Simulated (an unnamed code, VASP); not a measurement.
## PtAu (Au-Pt stack, (111) layers): VASP beside the unnamed code

Wanted: the spread between two codes on one cell, functional and k mesh. The structure shown is the start of the unnamed-code relaxation below; VASP solves that cell, so the two are compared at the walk's first step.

Calculated with the unnamed code; plane waves, with VASP 6.6.1 beside it; PBEsol.

**1. Starting point**

The cell holds 2 atoms: 1 Au and 1 Pt. Cell: a = 2.695 Å, b = 2.695 Å, c = 28.326 Å, α = 90.0°, β = 90.0°, γ = 120.0°. It derives from PtAu. Vacuum lies along c.

**2. The unnamed code: relaxation, PBEsol**

The unnamed code runs on its PAW soft_1 files.

The two programs are compared at the cell with which this relaxation starts, whose forces are those of its first step.

input.yaml

```yaml
crystal:
  lattice:
    - [2.6942298825, 0.0, 0.0]
    - [-1.3471149412, 2.3332715219, 0.0]
    - [0.0, 0.0, 28.3264248055]
  atoms:
    - { symbol: Au, position: [0.0, 0.0, 0.1902965276] }
    - { symbol: Pt, position: [0.3333333333, 0.6666666667, 0.2779309346] }
  periodic: [true, true, false]
kpoints:
  mp_grid: { grid: [12, 12, 1] }
hamiltonian:
  xc: pbesol
  pseudopotentials: { kind: paw, paw: { folder: soft_1 }, xc_functional: pbe }
scf:
  occupations: { method: methfessel_paxton, width: 0.2 }
output:
  forces: true
  stress: true
  eigenvalues: true
  write_density: true
  write_potential: true
  elf: true
  volumetric_format: npy
relax:
  adjacent_minimum: "off"
  f_tol: 0.001
  max_steps: 60
  cell: { stress_2d_tol: 0.002 }
```

On the command line:

```bash
$ dft run input.yaml --threads 4 --pin off --max-ram 12288MiB --backend cpu --events-out ev --progress --plain --runs-dir out
```

Numbers of over 12 decimals in the logs are rounded to 6 here.

What it wrote:

```text
Engine: dft, aarch64-unknown-linux-gnu
Pseudopotentials: kind: paw
Pseudopotential: Au, paw, valence charge 19, recommended cutoff 420 eV (normal), soft_1/Au.paw
Pseudopotential: Pt, paw, valence charge 18, recommended cutoff 420 eV (normal), soft_1/Pt.paw
Functional definition: PBEsol
  exchange = pbesol_x
  correlation = pbesol_c
Crystal: 2 atoms, lattice volume = 178.070 Å³
Basis set: ecut = 420 eV, 3533 PW (Γ), exchange–correlation on 40×40×384 points (8 copies of the dense FFT grid, shifted against one another)
Bands: 23, of which v1, the nominal top of the filled ones, is band 19 counted from 1 (18 counted from 0)
Symmetry: 6 space group operations
Space group: P3m1 (ITA 156), of the structure as read, at distance tolerance 5.6e-5 Å
k-points: 19 of 144 (time reversal used)
Non-local potential: Au, projectors of the file, l = 0: 3, l = 1: 2, l = 2: 2, l = 3: 1
Non-local potential: Pt, projectors of the file, l = 0: 3, l = 1: 2, l = 2: 2, l = 3: 1
PAW form: soft (Blöchl's): semilocal exchange-correlation on the pseudo side does not see the compensation charge
PAW frozen core: Au, regenerated for the run's functional, and the local potential with it (the file was generated under x = pbe(κ = 0.804, μ = 0.219515), c = pbe(β = 0.066725))
PAW frozen core: Pt, regenerated for the run's functional, and the local potential with it (the file was generated under x = pbe(κ = 0.804, μ = 0.219515), c = pbe(β = 0.066725))
PAW one-centre angular grid: Au, 590 points (default); XC on 64 Gauss nodes
PAW one-centre angular grid: Pt, 590 points (default); XC on 64 Gauss nodes
Initial density: superposition of atomic densities (neutral atoms: chi_scale 0, normalization atom)
Initial wavefunctions: pseudopotential atomic-orbital guess
Functional: x = pbesol(κ = 0.804, μ = 0.123457), c = pbesol(β = 0.046)
SCF iter   1: F=—  HF=-25393.856716 eV  |F-HF|=—  |Δ(HF+E_count)|=         —  Δρ=3.88e-2  dr2=4.35e0  ethr=3.10e-3  ⟨swp⟩=12.3  Hψ=3456  notcnv=0
preconditioner: auto → LDOS  [metal: Δε(μ)=0.025 eV  Ē_g=8.297 eV  σ=0.200 eV  W_gap=0.11  n_scr=18 (ndim 8)  ℏωp=12.8 eV  f_vac=0.767  D(μ)=1.96/eV (n_scr^D=12)  β→1.0]
SCF iter   2: F=—  HF=-25393.606975 eV  |F-HF|=—  |Δ(HF+E_count)|=   2.50e-1  S|Δr|=    0.00e0  Δρ=3.18e-2  dr2=2.58e0  ethr=3.10e-3  ⟨swp⟩=4.1  Hψ=1472  notcnv=0  defer=7
SCF iter   3: F=—  HF=-25393.132754 eV  |F-HF|=—  |Δ(HF+E_count)|=   4.74e-1  S|Δr|=    0.00e0  Δρ=7.40e-3  dr2=3.26e-1  ethr=3.10e-3  ⟨swp⟩=3.7  Hψ=1156  notcnv=0  defer=7
SCF iter   4: F=—  HF=-25393.093142 eV  |F-HF|=—  |Δ(HF+E_count)|=   3.96e-2  S|Δr|=    0.00e0  Δρ=1.84e-3  dr2=1.80e-2  ethr=8.82e-4  ⟨swp⟩=3.0  Hψ=915  notcnv=0  defer=7
SCF iter   5: F=—  HF=-25393.091153 eV  |F-HF|=—  |Δ(HF+E_count)|=   1.99e-3  S|Δr|=    0.00e0  Δρ=7.05e-4  dr2=7.89e-4  ethr=4.87e-5  ⟨swp⟩=3.7  Hψ=1041  notcnv=0  defer=7
SCF iter   6: F=—  HF=-25393.091660 eV  |F-HF|=—  |Δ(HF+E_count)|=   5.07e-4  S|Δr|=    0.00e0  Δρ=2.18e-4  dr2=4.67e-5  ethr=2.13e-6  ⟨swp⟩=3.2  Hψ=910  notcnv=0  defer=7
SCF iter   7: F=—  HF=-25393.091736 eV  |F-HF|=—  |Δ(HF+E_count)|=   7.62e-5  S|Δr|=    0.00e0  Δρ=7.29e-5  dr2=1.56e-5  ethr=1.26e-7  ⟨swp⟩=3.5  Hψ=1010  notcnv=0  defer=7
SCF iter   8: F=—  HF=-25393.091737 eV  |F-HF|=—  |Δ(HF+E_count)|=   8.12e-7  S|Δr|=    0.00e0  Δρ=1.95e-5  dr2=1.09e-6  ethr=4.21e-8  ⟨swp⟩=3.4  Hψ=873  notcnv=0  defer=7
SCF iter   9: F=-25393.091737 eV  HF=-25393.091737 eV  |F-HF|=1.79e-7  |Δ(HF+E_count)|=   3.34e-7  S|Δr|=    0.00e0  Δρ=4.97e-6  dr2=4.02e-8  ethr=2.70e-10  ⟨swp⟩=26.5  Hψ=6026  notcnv=0
SCF 1 converged in 9 iterations: F = -25393.091737 eV  dr2 = 4.02e-8
  greatest PAW one-centre occupation: 1.000 electrons in one spin orbital (limit 2), on the Au atom at site 0 (counted from 0), in its partial waves of l = 0
relax step   1: F+E_penalty+E_count = -25393.09173710 eV  Δ(F+E_penalty+E_count) = +0.000e0 eV  max|allowed force component| = 5.167e-3 eV/Å  Δτ_max = 0.0000 Å  P = +0.006 N/m  Ω = 178.070 Å³  fix = [c, alpha, beta]  reactions: c +0.000 N/m  (9 SCF iters, dr2 threshold 1.00e-7 eV, accepted)
[...]
relax step   4: F+E_penalty+E_count = -25393.09173940 eV  Δ(F+E_penalty+E_count) = -3.562e-7 eV  max|allowed force component| = 2.717e-4 eV/Å  Δτ_max = 0.0002 Å  P = +0.005 N/m  Ω = 178.115 Å³  energy of the carried Pulay correction = -3.740e-6 eV  fix = [c, alpha, beta]  reactions: c +0.000 N/m  (5 SCF iters, dr2 threshold 6.30e-11 eV, accepted)
[...]
relax step   5: F+E_penalty+E_count = -25393.09173906 eV  Δ(F+E_penalty+E_count) = +3.363e-7 eV  max|allowed force component| = 9.036e-7 eV/Å  Δτ_max = 0.0000 Å  P = +0.000 N/m  Ω = 178.119 Å³  energy of the carried Pulay correction = -4.104e-6 eV  fix = [c, alpha, beta]  reactions: c +0.000 N/m  (4 SCF iters, dr2 threshold 3.47e-11 eV, accepted)
[...]
relax step   6: F+E_penalty+E_count = -25393.09174604 eV  Δ(F+E_penalty+E_count) = -6.978e-6 eV  max|allowed force component| = 4.100e-7 eV/Å  Δτ_max = 0.0000 Å  P = -0.000 N/m  Ω = 178.119 Å³  fix = [c, alpha, beta]  reactions: c -0.000 N/m  stress off target by 5.82e-5 N/m on what of the cell is left free  SCF on the basis re-selected at this cell (its energy is not comparable with the rows above)  (10 SCF iters)
basis re-selected at this cell: Δ(F+E_penalty+E_count) = -6.978e-6 eV, ΔP = -0.000 N/m vs the last step (what re-selecting the basis moved, of the pressure what is left beyond the Pulay correction that the steps carried, after the strain that the cell walked since its last selection, with what the two solves' SCF thresholds leave and, on support functions, any second-order correction that the steps lacked; it is no m [...]
SCF converged after 10 iterations
Stability not checked: this state was not tested for a lower state beside it, because cold or Methfessel-Paxton smearing, or corrected tetrahedra, fill the levels in a way that the test cannot read (fill_not_monotonic; see scf.lower_state_search)
Free energy (F): -25393.091746 eV
Harris-Foulkes:  -25393.091746 eV  (|F-HF|=9.46e-11)
Internal energy: -25393.088210 eV  (E = F + TS)
E sigma→0 (E₀):  -25393.090862 eV
Entropy (-TS):   -0.003536 eV (-1.768 meV/atom)
Fermi energy:    -5.896489 eV
--- Per-component energies (eV) ---
  E_band       = -1341.499583
  E_kinetic    = 1175.126217
  E_local      = -113063.562040  (includes V_loc(G=0)·N_el)
  E_nonlocal   = 309.030602
  E_hartree    = 55743.635191
  E_xc         = -443.880007
  E_vxc        = -530.235028  (∫ρ·V_xc dr)
  E_paw        = -18936.683945  (= ΣΔE_a)
  E_vpaw       = -719.132405  (= ΣTr[D̂ρ^β])
  E_aug_tail   = 0.002690  (compensation charges beyond the density's cutoff)
  E_ewald      = 49822.646523
  E_core_change = 0.596558  (= ΣΔE_core)
  E_smearing   = -0.003536  (= −TS)
  E_closure    = -0.000000  (closes the sum)
  Σ components = -25393.091746   (vs F -25393.091746, Δ=0.00e0)
--- Forces (eV/Å), atoms counted from 1 ---
  atom   1  Au    -0.00000000    -0.00000000    -0.00000042
  atom   2  Pt     0.00000000     0.00000000     0.00000040
  max |Σ_I F_I| component: 2.26e-8 eV/Å
--- 2D stress c σ (N/m, compression-positive) ---
       -0.000058       0.000000      -0.000000
        0.000000      -0.000058      -0.000000
       -0.000000      -0.000000      -0.000000
  P = ½ c Tr σ = -0.0001 N/m
--- Band table (eV; the first three rows and the last of 19) ---
  k-point 0: bands = [... 15 lower, -7.7107, -7.7107, -7.6225, -5.8719, -5.8719, -5.2313, -0.4686, 0.0765]
  k-point 1: bands = [... 15 lower, -8.2857, -7.7480, -7.2332, -6.4649, -5.9123, -4.3261, -0.2902, 0.2702]
  k-point 2: bands = [... 15 lower, -8.2179, -7.7116, -7.5217, -6.4146, -6.0216, -3.0121, 0.2372, 0.8491]
  k-point 18: bands = [... 15 lower, -7.9715, -7.3845, -6.4182, -0.6956, -0.0185, 1.2827, 2.3254, 2.7093]
--- Relaxed structure (5 steps of the walk, 4 accepted, 1 SCFs on fresh bases) ---
  F+E_penalty+E_count = -25393.09174604 eV   max|allowed force component| = 4.100e-7 eV/Å   (the final SCF, on the basis selected at the relaxed cell)
  cell:  # Å, volume = 178.1190 Å³
    - [2.694598, -2.8871517572449302e-11, 0]
    - [-1.347299, 2.333590, 0]
    - [0, 0, 28.3264248055]
  atoms:
    - { symbol: Au, position: [0, -3.701608305649988e-17, 0.190335] }
    - { symbol: Pt, position: [0.333333, 0.666667, 0.277892] }
```

Run time: 14 s. Hardware: 4 threads of Arm Neoverse V2, shared host; peak memory 0.5 GiB.

Reading the cycles: dr2 is the Hartree energy of the density residual (eV), the measure of convergence; HF is the Harris–Foulkes estimate of the energy, which meets the free energy F at convergence.

**3. VASP: single point, PBEsol, start cell**

The same cell, functional, mesh and smearing now go to VASP, with its own data sets.

Lines of VASP's logs that name or quote its potential files are left out.

INCAR

```
SYSTEM = PtAu
PREC = Accurate
ENCUT = 520
EDIFF = 1E-7
ISMEAR = 1
SIGMA = 0.2
LREAL = .False.
LASPH = .True.
NELM = 80
ALGO = Normal
ISIF = 2
LWAVE = .False.
LCHARG = .False.
LDIPOL = .True.
IDIPOL = 3
DIPOL = 0.5 0.5 0.234
GGA = PS
NBANDS = 18
```

POSCAR

```
PtAu
1.0
    2.6945975276      0.0000000000      0.0000000000
   -1.3472987638      2.3335899119      0.0000000000
    0.0000000000      0.0000000000     28.3264248055
Au Pt
1 1
Direct
    0.0000000000      0.0000000000      0.1903350289
    0.3333333333      0.6666666667      0.2778924333
```

KPOINTS

```
regular mesh
0
Gamma
  12 12 1
  0 0 0
```

The projector-augmented-wave data sets are Au and Pt (PBE family, release 64).

On the command line:

```bash
$ mpirun -np 1 vasp_std > vasp.out
```

What it wrote:

```text
[banner, memory and clock lines left out]
POSCAR found type information on POSCAR AuPt
 POSCAR found :  2 types and       2 ions
|                                                                             |
|                                                                             |
|     You enforced a specific xc type in the INCAR file but a different       |
|     [... a line on the potential file left out ...]
|     I HOPE YOU KNOW WHAT YOU ARE DOING!                                     |
|                                                                             |

 LDA part: xc-table for (Slater+PW92), standard interpolation
 POSCAR, INCAR and KPOINTS ok, starting setup
 FFT: planning ... GRIDC
 FFT: planning ... GRID_SOFT
 FFT: planning ... GRID
 WAVECAR not read
 entering main loop
N       E                     dE             d eps       ncg     rms          rms(c)
DAV:   1     0.131269888505E+03    0.13127E+03   -0.75776E+03   692   0.863E+02
DAV:   2    -0.475115732932E+01   -0.13602E+03   -0.12642E+03   900   0.176E+02
DAV:   3    -0.104942759079E+02   -0.57431E+01   -0.55521E+01   850   0.402E+01
DAV:   4    -0.105702394651E+02   -0.75964E-01   -0.75108E-01   892   0.460E+00
DAV:   5    -0.105714683573E+02   -0.12289E-02   -0.12287E-02   876   0.558E-01    0.138E+01
DAV:   6    -0.101033839971E+02    0.46808E+00   -0.64779E+00   774   0.209E+01    0.108E+01
DAV:   7    -0.105614222350E+02   -0.45804E+00   -0.92952E+00   838   0.230E+01    0.893E+00
DAV:   8    -0.982512038919E+01    0.73630E+00   -0.93010E+00   812   0.224E+01    0.276E+00
DAV:   9    -0.978386855965E+01    0.41252E-01   -0.20326E-01   790   0.370E+00    0.132E+00
DAV:  10    -0.975713018463E+01    0.26738E-01   -0.11336E-01   794   0.271E+00    0.320E-01
DAV:  11    -0.975680209417E+01    0.32809E-03   -0.81930E-03   794   0.651E-01    0.145E-01
DAV:  12    -0.975674298566E+01    0.59109E-04   -0.25664E-04   848   0.148E-01    0.617E-02
DAV:  13    -0.975675266767E+01   -0.96820E-05   -0.98955E-05   798   0.728E-02    0.284E-02
DAV:  14    -0.975675250784E+01    0.15983E-06   -0.53418E-05   798   0.556E-02    0.980E-03
DAV:  15    -0.975675676189E+01   -0.42541E-05   -0.36038E-06   822   0.127E-02    0.392E-03
DAV:  16    -0.975676023773E+01   -0.34758E-05   -0.12255E-06   810   0.878E-03    0.186E-03
DAV:  17    -0.975676696829E+01   -0.67306E-05   -0.11463E-06   778   0.486E-03    0.175E-03
DAV:  18    -0.975677134119E+01   -0.43729E-05   -0.38866E-07   692   0.317E-03    0.177E-03
DAV:  19    -0.975677388912E+01   -0.25479E-05   -0.10267E-07   600   0.147E-03    0.717E-04
DAV:  20    -0.975677564806E+01   -0.17589E-05   -0.14575E-07   606   0.233E-03    0.689E-04
DAV:  21    -0.975677623870E+01   -0.59063E-06   -0.22495E-08   664   0.664E-04    0.349E-04
DAV:  22    -0.975677654489E+01   -0.30620E-06   -0.12095E-08   680   0.686E-04    0.244E-04
DAV:  23    -0.975677662403E+01   -0.79139E-07   -0.14902E-09   650   0.215E-04
   1 F= -.97567766E+01 E0= -.97553568E+01  d E =-.425935E-02
```

OUTCAR, selected parts (step 3):

```text
 ion  position               nearest neighbor table
   1  0.000  0.000  0.190-   2 2.93   2 2.93   2 2.93
   2  0.333  0.667  0.278-   1 2.93   1 2.93   1 2.93

----------------------------------------------------------------------------------------

  volume of cell :     178.1190

  direct lattice vectors                    reciprocal lattice vectors
     2.694597528  0.000000000  0.000000000     0.371112936  0.214262154  0.000000000
    -1.347298764  2.333589912  0.000000000     0.000000000  0.428524307  0.000000000
     0.000000000  0.000000000 28.326424806     0.000000000  0.000000000  0.035302726

 Following reciprocal coordinates:
            Coordinates               Weight
  0.000000  0.000000  0.000000      1.000000
  0.083333  0.000000  0.000000      6.000000
  0.166667  0.000000  0.000000      6.000000
  0.250000  0.000000  0.000000      6.000000
  0.333333  0.000000  0.000000      6.000000
  0.416667 -0.000000  0.000000      6.000000
  0.500000  0.000000  0.000000      3.000000
  0.083333  0.083333  0.000000      6.000000
  0.166667  0.083333  0.000000     12.000000
  0.250000  0.083333  0.000000     12.000000
  0.333333  0.083333  0.000000     12.000000
  0.416667  0.083333  0.000000     12.000000
  0.166667  0.166667  0.000000      6.000000
  0.250000  0.166667  0.000000     12.000000
  0.333333  0.166667  0.000000     12.000000
  0.416667  0.166667  0.000000      6.000000
  0.250000  0.250000  0.000000      6.000000
  0.333333  0.250000  0.000000     12.000000
  0.333333  0.333333  0.000000      2.000000
   k-points           NKPTS =     19   k-points in BZ     NKDIM =     19   number of bands    NBANDS=     18
   number of dos      NEDOS =    301   number of ions     NIONS =      2
   total plane-waves  NPLWV =  86400
   dimension x,y,z NGX =    20 NGY =   20 NGZ =  216
   dimension x,y,z NGXF=    40 NGYF=   40 NGZF=  432
   ions per type =               1   1
   NGX,Y,Z   is equivalent  to a cutoff of  12.34, 12.34, 12.68 a.u.
   NGXF,Y,Z  is equivalent  to a cutoff of  24.68, 24.68, 25.35 a.u.
[...]
18       4.6747      0.00000

 k-point     9 :       0.1667    0.0833    0.0000
  band No.  band energies     occupation
      1     -10.2531      2.00000
      2      -9.0052      2.00000
      3      -7.9195      2.00000
      4      -7.2512      2.00000
      5      -6.8809      2.00000
      6      -6.2970      2.00000
      7      -5.9421      2.00000
      8      -5.5034      2.00000
      9      -4.8915      2.00000
     10      -4.3817      2.00000
     11      -3.4550      2.03090
     12      -3.2402      1.91979
     13       0.7343     -0.00000
     14       3.5557      0.00000
     15       4.0701      0.00000
     16       4.4449      0.00000
     17       4.5740      0.00000
     18       5.4683      0.00000

 k-point    10 :       0.2500    0.0833    0.0000
  band No.  band energies     occupation
      1      -9.6054      2.00000
      2      -8.7915      2.00000
      3      -7.8299      2.00000
      4      -7.2038      2.00000
      5      -6.9226      2.00000
      6      -5.9805      2.00000
      7      -5.6215      2.00000
      8      -5.0648      2.00000
      9      -4.8977      2.00000
     10      -3.5890      2.00296
     11      -3.3605      2.06927
     12      -2.6108     -0.00293
     13       2.1786      0.00000
     14       4.5774      0.00000
     15       5.2059      0.00000
     16       5.6100      0.00000
     17       5.6882      0.00000
     18       6.6259      0.00000

 k-point    11 :       0.3333    0.0833    0.0000
  band No.  band energies     occupation
      1      -9.6405      2.00000
      2      -8.8802      2.00000
      3      -8.1933      2.00000
      4      -7.1286      2.00000
      5      -5.9698      2.00000
      6      -5.8558      2.00000
      7      -5.2158      2.00000
      8      -4.3908      2.00000
      9      -3.9700      2.00000
     10      -3.7011      2.00018
     11      -2.4154     -0.00001
     12      -1.2310     -0.00000
     13       3.6346      0.00000
     14       5.4303      0.00000
     15       6.0163      0.00000
     16       6.7071      0.00000
     17       7.0948      0.00000
     18       7.1867      0.00000

------------------------ aborting loop because EDIFF is reached ----------------------------------------

 vacuum level on the upper side and lower side of the slab       (xc-potential included)         0.191        -0.205

  FORCE on cell =-STRESS in cart. coord.  units (eV):
  Direction    XX          YY          ZZ          XY          YZ          ZX
  --------------------------------------------------------------------------------------
  augment   117.19163   117.19162   124.66334    -0.00001     0.00000     0.00000
  -------------------------------------------------------------------------------------
  Total       -0.0466110     -0.0466110     -0.0749608      0.0000000      0.0000000      0.0000000
  in kB       -0.4192648     -0.4192648     -0.6742715      0.0000000      0.0000000      0.0000000
  external PRESSURE =      -0.5042670 kB  Pullay stress =       0.0000000 kB

 VOLUME and BASIS-vectors are now :
 -----------------------------------------------------------------------------
  energy-cutoff  :      520.00
  volume of cell :      178.12
      direct lattice vectors                 reciprocal lattice vectors
     2.694597528  0.000000000  0.000000000     0.371112936  0.214262154  0.000000000
    -1.347298764  2.333589912  0.000000000     0.000000000  0.428524307  0.000000000
     0.000000000  0.000000000 28.326424806     0.000000000  0.000000000  0.035302726

 POSITION                                       TOTAL-FORCE (eV/Angst)
 -----------------------------------------------------------------------------------
      0.00000      0.00000      5.39151        -0.000000      0.000000      0.019550
     -0.00000      1.55573      7.87170         0.000000     -0.000000     -0.019550
 -----------------------------------------------------------------------------------
    total drift:                                0.000000     -0.000000      0.000262

  FREE ENERGIE OF THE ION-ELECTRON SYSTEM (eV)
  ---------------------------------------------------
  free  energy   TOTEN  =        -9.7567766240 eV

  energy  without entropy=       -9.7525172757  energy(sigma->0) =       -9.75535684

 vacuum level on the upper side and lower side of the slab         2.993         2.591

[... 8 further parts left out ...]
```

The run ends at a pressure of -0.05 GPa, with forces up to 0.020 eV/Å.

**4. Differences**

Known differences besides the potentials themselves: the unnamed code cuts the interaction across the vacuum, VASP repeats the sheet with a dipole correction (LDIPOL); the data sets hold 37 valence electrons in the unnamed code (on its PAW soft_1 files) and 21 in VASP; the cutoff is 420 eV in the unnamed code and 520 eV in VASP; the unnamed code makes its cores anew for this functional, VASP keeps those of its PBE data sets. Total energies have different zeros and are not compared.

The largest component of a force difference here is 14 meV/Å. Where the cell holds vacuum, a pressure given here is an average over it and none of the material.

**5. What came out**

```yaml
r_m_s_force_difference_single_point_pbesol_start_cell: 8.3 meV/Å
```

In words: The r.m.s. force difference is 8.3 meV/Å (single point, PBEsol, start cell), within the 12 meV/Å picked in this series as the mark of a large difference. The data sets hold unlike numbers of valence electrons (37 in the unnamed code and 21 in VASP), so part of the differences may come from the potentials. 1 further pair of this series is not shown here. Such differences can come from data sets, numerical settings and the points named under the comparisons, not from the functional's error against experiment.

[Lines on the potential files, build, host, timing and source positions are cut from VASP's logs without a mark.]

[Logs are printed without paths, hosts, clocks, repeated set-up lines and the standing remarks that a program may print on its own settings, such as how far it seeks lower states.]

[Hosts, paths, dates, database ids (printed as entryN), source tags and the programs' standing remarks are cut or masked in the printed files.]

[VASP runs that did not converge can be left out without a line of their own.]
